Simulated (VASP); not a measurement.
Level of theory: PBE GGA, VASP's PBE PAW potentials (set 64) (plane waves; VASP 6.6.1).

The input files of a VASP run:

### KPOINTS
```
kpoints
0
gamma
 14 14 4
```

File POSCAR:
```
Co
1
    2.4663600000     0.0000000000     0.0000000000
   -1.2331800000     2.1359310000     0.0000000000
    0.0000000000     0.0000000000     8.0744800000
Co
4
Direct
  0.0000000000   0.0000000000   0.0000000000
  0.0000000000   0.0000000000   0.5000000000
  0.3333330000   0.6666670000   0.2500000000
  0.6666670000   0.3333330000   0.7500000000
```

INCAR:
```
SYSTEM  =  Co
PREC  =  Accurate; ENCUT  =  300; LREAL  =  .False.
LASPH  =  .True.
EDIFF  =  1E-6; NELM  =  100; ALGO  =  Normal
LMAXMIX  =  4
ISMEAR  =  -1; SIGMA  =  0.1
GGA  =  PE
ISPIN  =  2
IBRION  =  2; NSW  =  50; ISIF  =  3
EDIFFG  =  -0.01
LWAVE  =  .False.; LCHARG  =  .False.; LORBIT  =  11
```

POTCAR, in this order: Co (PBE.64 set). Program: vasp_std. The INCAR's line for the spin-polarised start is left out here.

The run wrote:

OUTCAR:
```
 ion  position               nearest neighbor table
   1  0.000  0.000  0.000-   3 2.47   4 2.47   4 2.47   3 2.47   4 2.47   3 2.47
   2  0.000  0.000  0.500-   3 2.47   4 2.47   4 2.47   3 2.47   4 2.47   3 2.47
   3  0.333  0.667  0.250-   1 2.47   2 2.47   1 2.47   2 2.47   1 2.47   2 2.47
   4  0.667  0.333  0.750-   1 2.47   2 2.47   1 2.47   2 2.47   1 2.47   2 2.47
  LATTYP: Found a hexagonal cell.
 ALAT       =     2.4663600000
 C/A-ratio  =     3.2738448564
 Subroutine PRICEL returns:
 Original cell was already a primitive cell.
 Subroutine GETGRP returns: Found 24 space group operations
The static configuration has the point symmetry D_3d.
 The point group associated with its full space group is D_6h.
The dynamic configuration has the point symmetry D_3d.
The overall configuration has the point symmetry D_3d.
 Subroutine INISYM returns: Found 24 space group operations
 Subroutine IBZKPT returns following result:
 Found     72 irreducible k-points:

 Following reciprocal coordinates:
            Coordinates               Weight
  0.000000  0.000000  0.000000      1.000000
  0.071429  0.000000  0.000000      6.000000
  0.142857 -0.000000  0.000000      6.000000
  0.214286  0.000000  0.000000      6.000000
  0.285714  0.000000  0.000000      6.000000
  0.357143  0.000000  0.000000      6.000000
  0.428571  0.000000  0.000000      6.000000
  0.500000  0.000000  0.000000      3.000000
  0.071429  0.071429  0.000000      6.000000
  0.142857  0.071429  0.000000     12.000000
  0.214286  0.071429  0.000000     12.000000
  0.285714  0.071429  0.000000     12.000000
  0.357143  0.071429  0.000000     12.000000
  0.428571  0.071429  0.000000     12.000000
  0.142857  0.142857  0.000000      6.000000
  0.214286  0.142857  0.000000     12.000000
  0.285714  0.142857  0.000000     12.000000
  0.357143  0.142857  0.000000     12.000000
  0.428571  0.142857  0.000000      6.000000
  0.214286  0.214286  0.000000      6.000000
  0.285714  0.214286  0.000000     12.000000
  0.357143  0.214286  0.000000     12.000000
  0.285714  0.285714  0.000000      6.000000
  0.357143  0.285714  0.000000      6.000000
  0.000000  0.000000  0.250000      2.000000
  0.071429  0.000000  0.250000     12.000000
  0.142857 -0.000000  0.250000     12.000000
  0.214286  0.000000  0.250000     12.000000
  0.285714  0.000000  0.250000     12.000000
  0.357143  0.000000  0.250000     12.000000
  0.428571  0.000000  0.250000     12.000000
  0.500000  0.000000  0.250000      6.000000
  0.071429  0.071429  0.250000     12.000000
  0.142857  0.071429  0.250000     24.000000
  0.214286  0.071429  0.250000     24.000000
  0.285714  0.071429  0.250000     24.000000
  0.357143  0.071429  0.250000     24.000000
  0.428571  0.071429  0.250000     24.000000
  0.142857  0.142857  0.250000     12.000000
  0.214286  0.142857  0.250000     24.000000
   k-points           NKPTS =     72   k-points in BZ     NKDIM =     72   number of bands    NBANDS=     28
   number of dos      NEDOS =    301   number of ions     NIONS =      4
   total plane-waves  NPLWV =   9408
   dimension x,y,z NGX =    14 NGY =   14 NGZ =   48
   dimension x,y,z NGXF=    28 NGYF=   28 NGZF=   96
   ions per type =               4
   PREC   = accura    normal or accurate (medium, high low for compatibility)
   ISTART =      0    job   : 0-new  1-cont  2-samecut
   ICHARG =      2    charge: 1-file 2-atom 10-const
   ISPIN  =      2    spin polarized calculation?
   LNONCOLLINEAR =      F non collinear calculations
   LSORBIT =      F    spin-orbit coupling
   INIWAV =      1    electr: 0-lowe 1-rand  2-diag
   ENCUT  =  300.0 eV  22.05 Ry    4.70 a.u.   3.48  3.48 11.40*2*pi/ulx,y,z
...
```

File OSZICAR:
```
       N       E                     dE             d eps       ncg     rms          rms(c)
DAV:   1     0.175612929652E+03    0.17561E+03   -0.11062E+04  8376   0.114E+03
DAV:   2    -0.226008956137E+02   -0.19821E+03   -0.18451E+03  8096   0.264E+02
DAV:   3    -0.311097853647E+02   -0.85089E+01   -0.81650E+01  8792   0.748E+01
DAV:   4    -0.312453489233E+02   -0.13556E+00   -0.13546E+00 10336   0.854E+00
DAV:   5    -0.312487909177E+02   -0.34420E-02   -0.34418E-02  9476   0.117E+00    0.231E+01
DAV:   6    -0.281998945744E+02    0.30489E+01   -0.26419E+01  8724   0.713E+01    0.921E+00
DAV:   7    -0.280786146768E+02    0.12128E+00   -0.36703E+00  8760   0.266E+01    0.565E+00
DAV:   8    -0.282240751863E+02   -0.14546E+00   -0.27360E-01 11124   0.869E+00    0.386E+00
DAV:   9    -0.285566207173E+02   -0.33255E+00   -0.17442E+00  9868   0.256E+01    0.908E+00
DAV:  10    -0.282006027627E+02    0.35602E+00   -0.83892E-01  9732   0.185E+01    0.399E-01
DAV:  11    -0.282046838028E+02   -0.40810E-02   -0.34520E-02  8588   0.141E+00    0.315E-01
DAV:  12    -0.282044685024E+02    0.21530E-03   -0.90404E-04 10408   0.312E-01    0.181E-01
DAV:  13    -0.282046310187E+02   -0.16252E-03   -0.15748E-04  8860   0.203E-01    0.679E-02
DAV:  14    -0.282047091331E+02   -0.78114E-04   -0.13851E-04 10036   0.117E-01    0.372E-02
DAV:  15    -0.282047039844E+02    0.51487E-05   -0.19985E-05  9480   0.765E-02    0.161E-02
DAV:  16    -0.282047045604E+02   -0.57595E-06   -0.15877E-06  5012   0.127E-02
   1 F= -.28204705E+02 E0= -.28139102E+02  d E =-.282047E+02  mag=     6.3993
       N       E                     dE             d eps       ncg     rms          rms(c)
DAV:   1    -0.288506245856E+02   -0.64592E+00   -0.83717E+00  8644   0.367E+01    0.630E+00
DAV:   2    -0.283484636077E+02    0.50216E+00   -0.33982E+00  8692   0.251E+01    0.388E+00
DAV:   3    -0.282257635403E+02    0.12270E+00   -0.36690E-01  8668   0.875E+00    0.173E+00
DAV:   4    -0.282665279712E+02   -0.40764E-01   -0.22841E-01  9468   0.947E+00    0.364E+00
DAV:   5    -0.282119723964E+02    0.54556E-01   -0.15079E-01  9500   0.789E+00    0.688E-01
DAV:   6    -0.282053155534E+02    0.66568E-02   -0.60979E-03  9392   0.800E-01    0.193E-01
DAV:   7    -0.282053791826E+02   -0.63629E-04   -0.60744E-04  8596   0.223E-01    0.108E-01
DAV:   8    -0.282054105389E+02   -0.31356E-04   -0.72709E-05 11632   0.971E-02    0.507E-02
DAV:   9    -0.282054254683E+02   -0.14929E-04   -0.44896E-05  9108   0.115E-01    0.235E-02
DAV:  10    -0.282054256586E+02   -0.19029E-06   -0.74471E-06  8328   0.395E-02
   2 F= -.28205426E+02 E0= -.28138047E+02  d E =-.721098E-03  mag=     6.5557
       N       E                     dE             d eps       ncg     rms          rms(c)
DAV:   1    -0.283732463059E+02   -0.16782E+00   -0.20153E+00  8668   0.176E+01    0.315E+00
DAV:   2    -0.282478599768E+02    0.12539E+00   -0.79125E-01  8704   0.125E+01    0.193E+00
DAV:   3    -0.282202194358E+02    0.27641E-01   -0.82038E-02  8664   0.402E+00    0.715E-01
DAV:   4    -0.282183159273E+02    0.19035E-02   -0.41401E-03  9636   0.104E+00    0.468E-01
DAV:   5    -0.282193686786E+02   -0.10528E-02   -0.13860E-02  9448   0.233E+00    0.772E-01
DAV:   6    -0.282159883793E+02    0.33803E-02   -0.60536E-03  9944   0.153E+00    0.864E-02
DAV:   7    -0.282160090821E+02   -0.20703E-04   -0.33427E-04  8648   0.145E-01    0.484E-02
DAV:   8    -0.282160180148E+02   -0.89327E-05   -0.18007E-05  9036   0.423E-02    0.218E-02
DAV:   9    -0.282160176560E+02    0.35883E-06   -0.11667E-05  8820   0.558E-02    0.137E-02
DAV:  10    -0.282160165626E+02    0.10934E-05   -0.40431E-06  5736   0.384E-02    0.232E-03
DAV:  11    -0.282160164010E+02    0.16162E-06   -0.30457E-07  4104   0.463E-03
   3 F= -.28216016E+02 E0= -.28149408E+02  d E =-.113118E-01  mag=     6.4788
       N       E                     dE             d eps       ncg     rms          rms(c)
DAV:   1    -0.282193339919E+02   -0.33174E-02   -0.91844E-02  8816   0.209E+00    0.368E-01
DAV:   2    -0.282172942213E+02    0.20398E-02   -0.49355E-03  8804   0.103E+00    0.218E-01
DAV:   3    -0.282178227990E+02   -0.52858E-03   -0.44412E-03  9532   0.129E+00    0.518E-01
DAV:   4    -0.282168903040E+02    0.93250E-03   -0.60015E-03  9444   0.155E+00    0.247E-01
DAV:   5    -0.282165940745E+02    0.29623E-03   -0.70806E-04 11116   0.494E-01    0.279E-02
DAV:   6    -0.282165817260E+02    0.12348E-04   -0.80220E-05  8528   0.862E-02    0.118E-02
DAV:   7    -0.282165786944E+02    0.30316E-05   -0.27794E-06  6652   0.187E-02    0.710E-03
DAV:   8    -0.282165770138E+02    0.16806E-05   -0.64977E-07  4112   0.100E-02    0.426E-03
DAV:   9    -0.282165759297E+02    0.10841E-05   -0.50907E-07  4104   0.842E-03    0.140E-03
DAV:  10    -0.282165758923E+02    0.37362E-07   -0.16706E-07  4104   0.387E-03
   4 F= -.28216576E+02 E0= -.28150376E+02  d E =-.559491E-03  mag=     6.4749
```

### OUTCAR
```
------------------------ aborting loop because EDIFF is reached ----------------------------------------
  FORCE on cell =-STRESS in cart. coord.  units (eV):
  Direction    XX          YY          ZZ          XY          YZ          ZX
  --------------------------------------------------------------------------------------
  Total        0.0053259      0.0053259     -0.0163052      0.0000000      0.0000000      0.0000000
  in kB        0.1970090      0.1970091     -0.6031413      0.0000000      0.0000000      0.0000000
  external PRESSURE =      -0.0697077 kB  Pullay stress =       0.0000000 kB
  volume of cell :       43.31
      direct lattice vectors                 reciprocal lattice vectors
     2.488491646 -0.000000000  0.000000000     0.401849852  0.232008056  0.000000000
    -1.244245823  2.155097583 -0.000000000     0.000000000  0.464016111  0.000000000
    -0.000000000 -0.000000000  8.076355476     0.000000000  0.000000000  0.123818225
 POSITION                                       TOTAL-FORCE (eV/Angst)
 -----------------------------------------------------------------------------------
      0.00000      0.00000      0.00000         0.000000      0.000000      0.000000
      0.00000     -0.00000      4.03818         0.000000      0.000000      0.000000
     -0.00000      1.43673      2.01909        -0.000000      0.000000     -0.000000
      1.24425      0.71837      6.05727         0.000000     -0.000000      0.000000
 -----------------------------------------------------------------------------------
    total drift:                                0.000000      0.000000      0.000000
  FREE ENERGIE OF THE ION-ELECTRON SYSTEM (eV)
  ---------------------------------------------------
  free  energy   TOTEN  =       -28.2165758923 eV

  energy  without entropy=      -28.0841755043  energy(sigma->0) =      -28.15037570

 total charge

# of ion       s       p       d       tot
------------------------------------------
    1        0.491   0.523   7.253   8.267
    2        0.491   0.523   7.253   8.267
    3        0.491   0.526   7.247   8.263
    4        0.491   0.526   7.247   8.263
--------------------------------------------------
tot          1.964   2.097  28.999  33.061

 magnetization (x)

# of ion       s       p       d       tot
------------------------------------------
    1       -0.014  -0.050   1.693   1.629
    2       -0.014  -0.050   1.693   1.629
    3       -0.014  -0.051   1.711   1.646
    4       -0.014  -0.051   1.711   1.646
--------------------------------------------------
tot         -0.055  -0.203   6.809   6.551

 reached required accuracy - stopping structural energy minimisation
```
(Selected blocks of OUTCAR.)

**CONTCAR**
```
Co
   1.00000000000000
     2.4884916457336947   -0.0000000000000000    0.0000000000000000
    -1.2442458228668474    2.1550975832058881   -0.0000000000000000
    -0.0000000000000000   -0.0000000000000000    8.0763554758656877
  Co
     4
Direct
     0.0000000000000000    0.0000000000000000    0.0000000000000000
     0.0000000000000000    0.0000000000000000    0.5000000000000000
     0.3333330000000032    0.6666669999999968    0.2500000000000000
     0.6666669999999968    0.3333330000000032    0.7500000000000000
```

### OUTCAR
```
 val. band max:       10.3484720743   @ k =   0.3571   0.1429   0.0000

 cond. band min:      10.3547642594   @ k =   0.1429   0.1429   0.2500


 Fermi energy:        10.3514203706

 spin component 1

 k-point     1 :       0.0000    0.0000    0.0000
  band No.  band energies     occupation
      1       1.3573      1.00000
      2       3.5829      1.00000
      3       3.6054      1.00000
      4       5.1612      1.00000
      5       7.3510      1.00000
      6       7.3790      1.00000
      7       7.5635      1.00000
      8       7.5635      1.00000
      9       7.5992      1.00000
     10       7.5992      1.00000
     11       7.6807      1.00000
     12       7.8611      1.00000
     13       7.8611      1.00000
     14       7.9298      1.00000
     15       7.9298      1.00000
     16       8.5118      1.00000
     17       8.5118      1.00000
     18       8.8432      1.00000
     19       8.8432      1.00000
     20       9.1583      0.99999
     21       9.1583      0.99999
     22       9.5572      0.99964
     23       9.5572      0.99964
     24      10.1610      0.87034
     25      16.6206      0.00000
     26      25.2486      0.00000
     27      25.2569      0.00000
     28      32.1103      0.00000

 k-point     2 :       0.0714    0.0000    0.0000
  band No.  band energies     occupation
      1       1.5371      1.00000
      2       3.7370      1.00000
      3       3.7592      1.00000
      4       5.2736      1.00000
      5       7.2228      1.00000
      6       7.3023      1.00000
      7       7.5083      1.00000
      8       7.5233      1.00000
      9       7.6377      1.00000
     10       7.6385      1.00000
     11       7.6612      1.00000
     12       7.8904      1.00000
     13       7.9404      1.00000
     14       7.9629      1.00000
     15       8.0029      1.00000
     16       8.3966      1.00000
     17       8.4422      1.00000
     18       8.8361      1.00000
...
```

At this cut-off the stress carries a Pulay error, which pulls relaxed volumes low. The run has a spin-polarised start.

The structure comes from a computed database's Co entry; how it stands against other phases isn't given here. This run relaxes it. Symmetry was kept, so distortions that lower it aren't found. The run is one of a series of settings (EDIFFG = -0.01, IBRION = 2, ISIF = 3, NSW = 50 against the base run), some of them coarse on purpose.
